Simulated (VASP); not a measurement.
# Li2Be2B2HO6 (a cell with a defect) in VASP: single point with PBE

Aim: the single point of Li2Be2B2HO6 (a cell with a defect) with PBE.

Program: VASP 6.6.1. These are calculated values, not measurements. Logs are shortened: lines on timing, memory, paths and dates and some standing lists are left out, and cuts for length are marked.

### 1 The structure

The cell holds a defect, 13 atoms: a = 4.800 Å, b = 4.861 Å, c = 6.115 Å, α = 68.24°, β = 72.02°, γ = 61.00°.

The cell was built by a generator and needn't be a form met in nature.

### 2 Single point, PBE

The input, INCAR:

```
  PREC = Accurate
  ENCUT = 520
  EDIFF = 1E-6
  ISMEAR = -1
  SIGMA = 0.1
  LREAL = F
  LASPH = T
  NELM = 100
  ALGO = Fast
  ISIF = 2
  LWAVE = F
  LCHARG = F
  GGA = PE
  NBANDS = 38
  NELECT = 52.0
```

The input, KPOINTS:

```
Automatic mesh
0
Gamma
  4 5 3
  0.5 0 0.5
```

The input, POSCAR:

```
Li2Be2B2HO6
1.0
    4.7995500000      0.0003610000     -0.0005770000
    2.3558870000      4.2517030000     -0.0007710000
    1.8881060000      1.5466490000      5.6068160000
Li Be B O H
2 2 2 6 1
Direct
    0.7725590000      0.1183550000      0.1386430000
    0.2344660000      0.9030380000      0.8116430000
    0.3611930000      0.7392230000      0.3308550000
    0.6021940000      0.2829770000      0.6479750000
    0.0612180000      0.4194380000      0.2639610000
    0.9377000000      0.6016190000      0.7472200000
    0.1217240000      0.7046310000      0.2098200000
    0.8705520000      0.3082130000      0.7879600000
    0.3258360000      0.0889680000      0.2479190000
    0.6769850000      0.8975760000      0.7483120000
    0.2211040000      0.5762770000      0.6803270000
    0.7611960000      0.4089490000      0.3438730000
    0.1972020000      0.3320150000      0.0009810000
```

Potentials or basis: VASP PAW PBE potentials, release 64 (Li_sv, Be, B, O, H).

On the command line:

```sh
cat potpaw_PBE.64/Li_sv/POTCAR potpaw_PBE.64/Be/POTCAR potpaw_PBE.64/B/POTCAR potpaw_PBE.64/O/POTCAR potpaw_PBE.64/H/POTCAR > POTCAR
mpirun -np 1 vasp_std > vasp.out
```

OUTCAR:

```text
PREC = Accurate
   ENCUT = 520
   EDIFF = 1E-6
   ISMEAR = -1
   LREAL = F
   LASPH = T
   NELM = 100
   ISIF = 2
   GGA = PE
   NELECT = 52.0

 ion  position               nearest neighbor table
   1  0.773  0.118  0.139-   7 1.89   8 2.00   9 2.10  12 2.18   2 2.56
   2  0.234  0.903  0.812-   8 1.89  10 2.03  11 2.06   7 2.26   1 2.56
   3  0.361  0.739  0.331-   9 1.52   7 1.64  12 1.81  11 2.01
   4  0.602  0.283  0.648-  10 1.63  11 1.70  12 1.77   8 1.82
   5  0.061  0.419  0.264-  12 1.39   7 1.45   9 1.51
   6  0.938  0.602  0.747-  11 1.25  10 1.38   8 1.53
   7  0.122  0.705  0.210-   5 1.45   3 1.64   1 1.89   2 2.26
   8  0.871  0.308  0.788-   6 1.53   4 1.82   2 1.89   1 2.00
   9  0.326  0.089  0.248-   5 1.51   3 1.52   1 2.10
  10  0.677  0.898  0.748-   6 1.38   4 1.63   2 2.03
  11  0.221  0.576  0.680-   6 1.25   4 1.70   3 2.01   2 2.06
  12  0.761  0.409  0.344-   5 1.39   4 1.77   3 1.81   1 2.18
  13  0.197  0.332  0.001-

  LATTYP: Found a triclinic cell.
 ALAT       =     6.2434900632
 B/A-ratio  =     1.0418278953
 C/A-ratio  =     0.7785357206
 COS(alpha) =     0.0091404385
 COS(beta)  =     0.4154261407
 COS(gamma) =     0.7047991593

  Lattice vectors:

 A1 = (  -0.4677810000,  -2.7050540000,   5.6075870000)
 A2 = (  -2.9114440000,   1.5462880000,   5.6073930000)
 A3 = (  -2.3558870000,  -4.2517030000,   0.0007710000)

Analysis of symmetry for initial positions (statically):
=====================================================================
 Subroutine PRICEL returns:
 Original cell was already a primitive cell.

 Routine SETGRP: Setting up the symmetry group for a
 triclinic supercell.

 Subroutine GETGRP returns: Found  1 space group operations
 (whereof  1 operations were pure point group operations)
 out of a pool of  2 trial point group operations.

The static configuration has the point symmetry C_1 .

Analysis of symmetry for dynamics (positions and initial velocities):
=====================================================================
 Subroutine PRICEL returns:
 Original cell was already a primitive cell.

 Routine SETGRP: Setting up the symmetry group for a
 triclinic supercell.

 Subroutine GETGRP returns: Found  1 space group operations
 (whereof  1 operations were pure point group operations)
 out of a pool of  2 trial point group operations.

The dynamic configuration has the point symmetry C_1 .

 Subroutine INISYM returns: Found  1 space group operations
 (whereof  1 operations are pure point group operations),
 and found     1 'primitive' translations

----------------------------------------------------------------------------------------

                                     Primitive cell

  volume of cell :     114.4176

  direct lattice vectors                    reciprocal lattice vectors
     4.799550000  0.000361000 -0.000577000     0.208356944 -0.115458431 -0.038315210
     2.355887000  4.251703000 -0.000771000    -0.000025490  0.235202232 -0.064872321
     1.888106000  1.546649000  5.606816000     0.000021439  0.000020461  0.178341482

  length of vectors
     4.799550048  4.860780035  6.115018647     0.241270224  0.243984648  0.178341485

  position of ions in fractional coordinates (direct lattice)
     0.772559000  0.118355000  0.138643000
     0.234466000  0.903038000  0.811643000
     0.361193000  0.739223000  0.330855000
     0.602194000  0.282977000  0.647975000
     0.061218000  0.419438000  0.263961000
     0.937700000  0.601619000  0.747220000
     0.121724000  0.704631000  0.209820000
     0.870552000  0.308213000  0.787960000
     0.325836000  0.088968000  0.247919000
     0.676985000  0.897576000  0.748312000
     0.221104000  0.576277000  0.680327000
     0.761196000  0.408949000  0.343873000
     0.197202000  0.332015000  0.000981000

  ion indices of the primitive-cell ions
   primitive index   ion index
                 1           1
                 2           2
                 3           3
                 4           4
                 5           5
                 6           6
                 7           7
                 8           8
                 9           9
                10          10
                11          11
                12          12
                13          13

----------------------------------------------------------------------------------------

 KPOINTS: Automatic mesh

Automatic generation of k-mesh.
 Grid dimensions read from file:
 generate k-points for:    4    5    3

 Generating k-lattice:

  Cartesian coordinates                     Fractional coordinates (reciprocal lattice)
     0.052089236 -0.028864608 -0.009578802     0.250000000 -0.000000000 -0.000000000
    -0.000005098  0.047040446 -0.012974464    -0.000000000  0.200000000  0.000000000
     0.000007146  0.000006820  0.059447161     0.000000000  0.000000000  0.333333333

  Length of vectors
     0.060317556  0.048796930  0.059447162

  Shift w.r.t. Gamma in fractional coordinates (k-lattice)
     0.500000000  0.000000000  0.500000000

 Subroutine IBZKPT returns following result:
 ===========================================

 Found     30 irreducible k-points:

 Following reciprocal coordinates:
            Coordinates               Weight
  0.125000 -0.000000  0.166667      2.000000
  0.375000 -0.000000  0.166667      2.000000
 -0.375000  0.000000  0.166667      2.000000
 -0.125000  0.000000  0.166667      2.000000
  0.125000  0.200000  0.166667      2.000000
  0.375000  0.200000  0.166667      2.000000
[... 16 lines left out ...]
  0.125000  0.200000  0.500000      2.000000
  0.375000  0.200000  0.500000      2.000000
 [... further k-points ...]
   k-points           NKPTS =     30   k-points in BZ     NKDIM =     30   number of bands    NBANDS=     38
   number of dos      NEDOS =    301   number of ions     NIONS =     13
   total plane-waves  NPLWV =  62208
   dimension x,y,z NGX =    36 NGY =   36 NGZ =   48
   dimension x,y,z NGXF=    72 NGYF=   72 NGZF=   96
   ions per type =               2   2   2   6   1
   NGX,Y,Z   is equivalent  to a cutoff of  12.47, 12.31, 13.05 a.u.
   NGXF,Y,Z  is equivalent  to a cutoff of  24.94, 24.63, 26.10 a.u.
 SYSTEM =  unknown system
   PREC   = accura    normal or accurate (medium, high low for compatibility)
   ISTART =      0    job   : 0-new  1-cont  2-samecut
   ICHARG =      2    charge: 1-file 2-atom 10-const
   ISPIN  =      1    spin polarized calculation?
   LNONCOLLINEAR =      F non collinear calculations
   LSORBIT =      F    spin-orbit coupling
   LASPH  =      T    aspherical Exc in radial PAW
   ENCUT  =  520.0 eV  38.22 Ry    6.18 a.u.   8.92  9.04 11.37*2*pi/ulx,y,z
   NELM   =    100;   NELMIN=  2; NELMDL= -5     # of ELM steps
   EDIFF  = 0.1E-05   stopping-criterion for ELM
   LREAL  =      F    real-space projection
   EDIFFG = 0.1E-04   stopping-criterion for IOM
   NSW    =      0    number of steps for IOM
   IBRION =     -1    ionic relax: 0-MD 1-quasi-New 2-CG
   NFREE  =      0    steps in history (QN), initial steepest desc. (CG)
   ISIF   =      2    stress and relaxation
   ISYM   =      2    0-nonsym 1-usesym 2-fastsym
   POTIM  = 0.5000    time-step for ionic-motion
   TEBEG  =    0.0;   TEEND  =   0.0 temperature during run
   PSTRESS=    0.0 pullay stress
   NELECT =      52.0000    total number of electrons
   NUPDOWN=      -1.0000    fix difference up-down
   EMIN   =  10.00;   EMAX   =-10.00  energy-range for DOS
   EFERMI =   0.00;   METHOD = LEGACY
   ISMEAR =    -1;   SIGMA  =   0.10  broadening in eV -4-tet -1-fermi 0-gaus
   EFERMI_NEDOS =   21; number of points for ismear=-14 and -15
   IALGO  =     68    algorithm
   IMIX   =      4    mixing-type and parameters
     AMIX     =   0.40;   BMIX     =  1.00
     AMIX_MAG =   1.60;   BMIX_MAG =  1.00
  volume/ion in A,a.u.               =       8.80        59.39
  Fermi-wavevector in a.u.,A,eV,Ry     =   1.258669  2.378540 21.555007  1.584248
  Thomas-Fermi vector in A             =   2.392267
   LORBIT       =      0    0 simple, 1 ext, 2 COOP (PROOUT), +10 PAW based schemes
   GGA     = PE    functional components
   LHFCALC =     F    Hartree Fock is set to
   AEXX    =    0.0000 exact exchange contribution
   IVDW    =     0    specifies the selected vdW correction
   LEPSILON=     F    determine dielectric tensor
   LRPA    =     F    only Hartree local field effects (RPA)
 non-spin polarized calculation
 RMM-DIIS sequential band-by-band and
  energy-cutoff  :      520.00
  volume of cell :      114.42
 maximum number of plane-waves:      3094
   NGX = 17   NGY = 19   NGZ = 23

 number of electron      52.0000008 magnetization

 Free energy of the ion-electron system (eV)
  ---------------------------------------------------
  ext. energy  EPLUGINS =         0.00000000
  ---------------------------------------------------
  free energy    TOTEN  =       -86.00575624 eV

  energy without entropy =      -86.00227896  energy(sigma->0) =      -86.00401760

 E-fermi :   1.8051     XC(G=0):  -9.5586

 val. band max:        1.2399626131   @ k =  -0.3750   0.0000   0.1667
 cond. band min:       2.2463777510   @ k =   0.1250   0.2000   0.1667
 fundamental gap:      1.0064151379
 Fermi energy:         1.8050936400

 k-point     1 :       0.1250   -0.0000    0.1667
  band No.  band energies     occupation
      1     -41.2169      2.00000
      2     -41.0236      2.00000
      3     -18.7737      2.00000
      4     -18.1451      2.00000
      5     -16.7966      2.00000
      6     -16.3039      2.00000
[... 30 lines left out ...]
     37      12.4975      0.00000
     38      12.9183      0.00000
[... 941 lines left out ...]
     37      12.7846      0.00000
     38      13.4327      0.00000

 [... further k-points ...]

------------------------ aborting loop because EDIFF is reached ----------------------------------------

  FORCE on cell =-STRESS in cart. coord.  units (eV):
  Direction    XX          YY          ZZ          XY          YZ          ZX
  --------------------------------------------------------------------------------------
  -------------------------------------------------------------------------------------
  Total       -7.0305889    -16.6164203    -12.6522578     -2.4463660      3.3524525     -2.9054075
  in kB      -98.4485484   -232.6778719   -177.1681485    -34.2561891     46.9440164    -40.6840964
  external PRESSURE =    -169.4315229 kB  Pullay stress =       0.0000000 kB

 VOLUME and BASIS-vectors are now :
 -----------------------------------------------------------------------------
  energy-cutoff  :      520.00
  volume of cell :      114.42
      direct lattice vectors                 reciprocal lattice vectors
     4.799550000  0.000361000 -0.000577000     0.208356944 -0.115458431 -0.038315210
     2.355887000  4.251703000 -0.000771000    -0.000025490  0.235202232 -0.064872321
     1.888106000  1.546649000  5.606816000     0.000021439  0.000020461  0.178341482

 POSITION                                       TOTAL-FORCE (eV/Angst)
 -----------------------------------------------------------------------------------
      4.24854      0.71792      0.77681        -0.361573      0.350095      0.049025
      4.78525      5.09486      4.54990         0.466837     -0.238253      0.038448
      4.09978      3.65480      1.85426        -0.770347     -1.922023     -0.579469
      4.78037      2.20554      3.63251         1.942992     -1.156269      0.777829
      1.78035      2.19160      1.47962         0.806512      0.853267      1.429113
      7.32871      3.71393      4.18852        -9.750133      0.459635      0.869042
      2.64041      3.32044      1.17581        -0.982558     -2.772066      0.670606
      6.39212      2.52944      4.41721         1.050803      1.847777      0.129836
      2.24156      0.76183      1.38978         0.337149      4.117216     -2.461255
      6.77670      4.97385      4.19457        -0.589155      0.716390     -0.084888
      3.70337      3.50247      3.81390         8.198140     -2.169972     -1.810959
      5.26610      2.27086      1.92728        -1.200032      1.563567      0.093662
      1.73052      1.41322      0.00513         0.851365     -1.649365      0.879011
 -----------------------------------------------------------------------------------
    total drift:                                0.000382     -0.000053      0.000174

  FREE ENERGIE OF THE ION-ELECTRON SYSTEM (eV)
  ---------------------------------------------------
  free  energy   TOTEN  =       -86.0057562413 eV

  energy  without entropy=      -86.0022789590  energy(sigma->0) =      -86.00401760
```

It took 1.9 min on 1 thread of Intel Xeon 6975P-C (Granite Rapids), shared host; peak memory 0.3 GiB.

Results:

- Free energy: -86.0058 eV
- Largest force: 9.800 eV/Å
- Band gap on the k mesh: 1.01 eV, indirect (least direct gap 1.20 eV)

Forces in eV/Å, atoms in the order of the input:
```
Li  -0.362  0.350  0.049
Li   0.467 -0.238  0.038
Be  -0.770 -1.922 -0.579
Be   1.943 -1.156  0.778
B    0.807  0.853  1.429
B   -9.750  0.460  0.869
O   -0.983 -2.772  0.671
O    1.051  1.848  0.130
O    0.337  4.117 -2.461
O   -0.589  0.716 -0.085
O    8.198 -2.170 -1.811
O   -1.200  1.564  0.094
H    0.851 -1.649  0.879
```

Caveat: the cell carries a net charge on a neutralising background, which shifts energy and pressure; the cell is charged against a uniform background, so pressure and absolute levels hang on convention; the cutoff is under 1.25 times the usual one of these potentials, so pressure, stress and relaxed cells hold a basis-set (Pulay) error. As with any semilocal functional, this PBE gap is likely too small.
